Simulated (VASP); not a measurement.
Ta2Ag2HgS5 (a cell with a defect), 10 atoms in the cell. The cell holds a defect, 10 atoms: a = 3.390 Å, b = 7.632 Å, c = 8.158 Å, α = 91.10°, β = 89.52°, γ = 77.87°. The cell was built by a generator and needn't be a form met in nature.

| Item | Value |
| --- | --- |
| Program | VASP 6.6.1 |
| Task | single point |
| Functional | PBE |
| Potentials or basis | VASP PAW PBE potentials, release 64 (Ag, S, Ta_pv, Hg) |
| Cutoff | 520 eV |
| k mesh | 4 × 2 × 2 |
| Occupations | gaussian, width 0.1 eV |
| Spin | no spin polarisation |
| Dipole correction | no |
| Further INCAR settings | ALGO = Fast; EDIFF = 1e-06; NBANDS = 54 |

Potentials or basis: VASP PAW PBE potentials, release 64 (Ag, S, Ta_pv, Hg).

Launch:

```console
$ cat potpaw_PBE.64/Ag/POTCAR potpaw_PBE.64/S/POTCAR potpaw_PBE.64/Ta_pv/POTCAR potpaw_PBE.64/Hg/POTCAR > POTCAR
$ mpirun -np 1 vasp_std > vasp.out
```

Hardware: 1 thread of Intel(R) Xeon(R) 6975P-C (Granite Rapids), with other jobs on the host.

Question: Estimate the wall time of this run.

Answer: Run time: 98 s on 1 thread of Intel(R) Xeon(R) 6975P-C (Granite Rapids) (shared host), peak memory 0.4 GiB. Counts: scf iterations 16, k points 12.
